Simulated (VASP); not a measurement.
# Cd2TeS (P-4m2) in VASP: notebook, part 2 of 2

VASP 6.6.1. The steps go on from the part before.

**4. Single point, r2SCAN**

File POSCAR:

```
Cd2TeS
1.0
    4.4080207386      0.0000000000      0.0000000000
    0.0000000000      4.4080207386      0.0000000000
    0.0000000000      0.0000000000      6.1822293693
S Cd Te
1 2 1
Direct
    0.0000000000      0.0000000000      0.0000000000
    0.0000000000      0.5000000000      0.7800194775
    0.5000000000      0.0000000000      0.2199805225
    0.5000000000      0.5000000000      0.5000000000
```

File INCAR.step1:

```
SYSTEM = Cd2TeS
PREC = Accurate
ENCUT = 550
ISMEAR = 0
SIGMA = 0.01
LREAL = .FALSE.
LASPH = .TRUE.
NELM = 120
NBANDS = 26
GGA = PE
ALGO = Normal
EDIFF = 1E-5
LWAVE = .TRUE.
LCHARG = .FALSE.
GGA_COMPAT = .FALSE.
```

File INCAR.step2:

```
SYSTEM = Cd2TeS
PREC = Accurate
ENCUT = 550
EDIFF = 1E-6
ISMEAR = 0
SIGMA = 0.01
LREAL = .FALSE.
LASPH = .TRUE.
NELM = 120
ALGO = Normal
ISIF = 2
LWAVE = .FALSE.
LCHARG = .FALSE.
METAGGA = R2SCAN
LMIXTAU = .TRUE.
NBANDS = 26
ISTART = 1
GGA_COMPAT = .FALSE.
```

File KPOINTS:

```
Automatic mesh
0
G
  5 5 5
  0 0 0
```

Potentials or basis: VASP PAW PBE potentials, release 64 (S, Cd, Te).

Started as:

```sh
cat potpaw_PBE.64/S/POTCAR potpaw_PBE.64/Cd/POTCAR potpaw_PBE.64/Te/POTCAR > POTCAR
cp INCAR.step1 INCAR
mpirun -np 1 vasp_std > vasp.out
cp INCAR.step2 INCAR
mpirun -np 1 vasp_std > vasp.out
```

OUTCAR:

```text
SYSTEM = Cd2TeS
   PREC = Accurate
   ENCUT = 550
   EDIFF = 1E-6
   ISMEAR = 0
   LREAL = .FALSE.
   LASPH = .TRUE.
   NELM = 120
   ISIF = 2
   METAGGA = R2SCAN
   ISTART = 1

 ion  position               nearest neighbor table
   1  0.000  0.000  0.000-   2 2.59   3 2.59   2 2.59   3 2.59
   2  0.000  0.500  0.780-   1 2.59   1 2.59   4 2.80   4 2.80
   3  0.500  0.000  0.220-   1 2.59   1 2.59   4 2.80   4 2.80
   4  0.500  0.500  0.500-   2 2.80   3 2.80   3 2.80   2 2.80

  LATTYP: Found a simple tetragonal cell.
 ALAT       =     4.4080207386
 C/A-ratio  =     1.4024955271

  Lattice vectors:

 A1 = (   4.4080207386,   0.0000000000,   0.0000000000)
 A2 = (   0.0000000000,   4.4080207386,   0.0000000000)
 A3 = (   0.0000000000,   0.0000000000,   6.1822293693)

Analysis of symmetry for initial positions (statically):
=====================================================================
 Subroutine PRICEL returns:
 Original cell was already a primitive cell.

 Routine SETGRP: Setting up the symmetry group for a
 simple tetragonal supercell.

 Subroutine GETGRP returns: Found  8 space group operations
 (whereof  8 operations were pure point group operations)
 out of a pool of 16 trial point group operations.

The static configuration has the point symmetry D_2d.

Analysis of symmetry for dynamics (positions and initial velocities):
=====================================================================
 Subroutine PRICEL returns:
 Original cell was already a primitive cell.

 Routine SETGRP: Setting up the symmetry group for a
 simple tetragonal supercell.

 Subroutine GETGRP returns: Found  8 space group operations
[... 113 lines left out ...]
   EMIN   =  10.00;   EMAX   =-10.00  energy-range for DOS
   EFERMI =   0.00;   METHOD = LEGACY
   ISMEAR =     0;   SIGMA  =   0.01  broadening in eV -4-tet -1-fermi 0-gaus
   EFERMI_NEDOS =   21; number of points for ismear=-14 and -15
   IALGO  =     38    algorithm
   IMIX   =      4    mixing-type and parameters
     AMIX     =   0.40;   BMIX     =  1.00
     AMIX_MAG =   1.60;   BMIX_MAG =  1.00
  volume/ion in A,a.u.               =      30.03       202.66
  Fermi-wavevector in a.u.,A,eV,Ry     =   1.095548  2.070286 16.330068  1.200226
  Thomas-Fermi vector in A             =   2.231874
   LORBIT       =      0    0 simple, 1 ext, 2 COOP (PROOUT), +10 PAW based schemes
   METAGGA = R2SCAN    functional components
   LHFCALC =     F    Hartree Fock is set to
   AEXX    =    0.0000 exact exchange contribution
   IVDW    =     0    specifies the selected vdW correction
   LEPSILON=     F    determine dielectric tensor
   LRPA    =     F    only Hartree local field effects (RPA)
 non-spin polarized calculation
 Gauss-broadening in eV      SIGMA  =   0.01
  energy-cutoff  :      550.00
  volume of cell :      120.12
 maximum number of plane-waves:      3547
 NGX is ok and might be reduce to    36
   NGX = 17   NGY = 17   NGZ = 23

 number of electron      35.9999999 magnetization

 Free energy of the ion-electron system (eV)
  ---------------------------------------------------
  ext. energy  EPLUGINS =         0.00000000
  ---------------------------------------------------
  free energy    TOTEN  =       -76.16785532 eV

  energy without entropy =      -76.16785532  energy(sigma->0) =      -76.16785532

 E-fermi :   1.6834     XC(G=0):  -9.2818

 val. band max:        1.6240927240   @ k =   0.0000   0.0000   0.0000
 cond. band min:       2.5406830583   @ k =   0.0000   0.0000   0.0000
 fundamental gap:      0.9165903342
 Fermi energy:         1.6833738310

 k-point     1 :       0.0000    0.0000    0.0000
  band No.  band energies     occupation
      1     -11.2649      2.00000
      2      -9.4137      2.00000
      3      -6.7768      2.00000
      4      -6.7768      2.00000
      5      -6.7596      2.00000
      6      -6.5881      2.00000
[... 511 lines left out ...]
     25       9.7804      0.00000
     26      10.1107      0.00000

------------------------ aborting loop because EDIFF is reached ----------------------------------------

  FORCE on cell =-STRESS in cart. coord.  units (eV):
  Direction    XX          YY          ZZ          XY          YZ          ZX
  --------------------------------------------------------------------------------------
  -------------------------------------------------------------------------------------
  Total        0.1459465      0.1459465      0.0822911      0.0000000      0.0000000      0.0000000
  in kB        1.9465783      1.9465783      1.0975667      0.0000000      0.0000000      0.0000000
  external PRESSURE =       1.6635744 kB  Pullay stress =       0.0000000 kB

 VOLUME and BASIS-vectors are now :
 -----------------------------------------------------------------------------
  energy-cutoff  :      550.00
  volume of cell :      120.12
      direct lattice vectors                 reciprocal lattice vectors
     4.408020739  0.000000000  0.000000000     0.226859187  0.000000000  0.000000000
     0.000000000  4.408020739  0.000000000     0.000000000  0.226859187  0.000000000
     0.000000000  0.000000000  6.182229369     0.000000000  0.000000000  0.161753947

 POSITION                                       TOTAL-FORCE (eV/Angst)
 -----------------------------------------------------------------------------------
      0.00000      0.00000      0.00000         0.000000     -0.000000      0.000000
      0.00000      2.20401      4.82226         0.000000     -0.000000     -0.013807
      2.20401      0.00000      1.35997         0.000000      0.000000      0.013807
      2.20401      2.20401      3.09111        -0.000000     -0.000000      0.000000
 -----------------------------------------------------------------------------------
    total drift:                                0.000000     -0.000000      0.000000

  FREE ENERGIE OF THE ION-ELECTRON SYSTEM (eV)
  ---------------------------------------------------
  free  energy   TOTEN  =       -76.1678553209 eV

  energy  without entropy=      -76.1678553209  energy(sigma->0) =      -76.16785532
```

OUTCAR.step1:

```text
SYSTEM = Cd2TeS
   PREC = Accurate
   ENCUT = 550
   ISMEAR = 0
   LREAL = .FALSE.
   LASPH = .TRUE.
[... 743 lines left out ...]
      0.00000      2.20401      4.82226         0.000000      0.000000     -0.020900
      2.20401      0.00000      1.35997         0.000000      0.000000      0.020900
      2.20401      2.20401      3.09111         0.000000     -0.000000      0.000000
 -----------------------------------------------------------------------------------
    total drift:                                0.000000     -0.000000      0.000000

  FREE ENERGIE OF THE ION-ELECTRON SYSTEM (eV)
  ---------------------------------------------------
  free  energy   TOTEN  =       -10.7825633300 eV

  energy  without entropy=      -10.7825633300  energy(sigma->0) =      -10.78256333
```

OSZICAR.step1:

```text
N       E                     dE             d eps       ncg     rms          rms(c)
DAV:   1     0.230124440258E+03    0.23012E+03   -0.17118E+04   936   0.128E+03
DAV:   2     0.432778700310E+00   -0.22969E+03   -0.22143E+03  1024   0.306E+02
DAV:   3    -0.114821334727E+02   -0.11915E+02   -0.11835E+02  1112   0.676E+01
DAV:   4    -0.116181334009E+02   -0.13600E+00   -0.13588E+00  1200   0.669E+00
DAV:   5    -0.116193316711E+02   -0.11983E-02   -0.11982E-02  1088   0.601E-01    0.904E+00
DAV:   6    -0.108043941840E+02    0.81494E+00   -0.14650E+00  1128   0.117E+01    0.731E+00
DAV:   7    -0.107851038252E+02    0.19290E-01   -0.57225E-01  1000   0.374E+00    0.334E+00
DAV:   8    -0.107834707683E+02    0.16331E-02   -0.65183E-02  1166   0.231E+00    0.465E-01
DAV:   9    -0.107821772009E+02    0.12936E-02   -0.13543E-02  1094   0.108E+00    0.220E-01
DAV:  10    -0.107824728992E+02   -0.29570E-03   -0.14885E-03   984   0.302E-01    0.839E-02
DAV:  11    -0.107825593864E+02   -0.86487E-04   -0.22392E-04  1000   0.119E-01    0.407E-02
DAV:  12    -0.107825633300E+02   -0.39437E-05   -0.26424E-05  1032   0.344E-02
   1 F= -.10782563E+02 E0= -.10782563E+02  d E =-.460198E-40
```

It took 3.9 min on 1 thread of Intel Xeon 8481C, shared host; peak memory 0.29 GiB.

What came out:

```
Free energy            : -76.1679 eV
Pressure               : 0.2 GPa
Largest force          : 0.014 eV/Å
Band gap on the k mesh : 0.92 eV
```

Forces in eV/Å, atoms in the order of the input:
```
S    0.000  0.000  0.000
Cd   0.000  0.000 -0.014
Cd   0.000  0.000  0.014
Te   0.000  0.000  0.000
```

Levels at points of the mesh, in eV from the valence-band top:
```tsv
k point	band 15	band 16	band 17	band 18	band 19	band 20	band 21	band 22
(0.00, 0.00, 0.00)	-2.21	-0.24	0.00	0.00	0.92	3.42	3.51	5.84
```

Caveat: the PAW data sets were made with another functional, which shifts forces and pressure a little; spin-orbit coupling is left out, which moves the levels of the heavy elements.

**5. The runs side by side**

| k mesh | gap on the mesh (eV) | pressure (GPa) | largest force (eV/Å) |
| --- | --- | --- | --- |
| 8 × 8 × 1 | 0.89 | 0.2 | 0.13 |
| 4 × 4 × 4 | 0.91 | 0.2 | 0.01 |
| 5 × 5 × 5 | 0.92 | 0.2 | 0.01 |

Alike in all rows: task single point; level r2SCAN; potentials or basis VASP PAW PBE potentials, release 64 (S, Cd, Te); no spin polarisation; cell as given; cutoff (eV) 550; smearing gaussian 0.01 eV.

Caveats: some runs use coarse meshes; the PAW data sets were made with another functional, which shifts forces and pressure a little; spin-orbit coupling is left out, which moves the levels of the heavy elements.

Absolute energies hang on the potentials; compare differences alone.
